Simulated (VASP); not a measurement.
A periodic (001) film of SiC (zinc blende) under biaxial in-plane strain, normal axis and ions relaxed with PBEsol. Gaps from mBJ in VASP (PAW), over mesh and path in the film cell's folded zone.

```
strain (%)  gap (eV)
----------  --------
-1             2.244
+0             2.333
+1             2.157
```

Task: Take the slope on the side of tension and predict the gap at +2 %.

Result: The slope is -0.176 eV per cent, which gives 2.333 + (-0.176)(+2) = 1.98 eV. The run gave 1.99 eV, +0.01 eV from the line.

The compound is SiC in the zinc blende structure. The cell was not relaxed at this level.
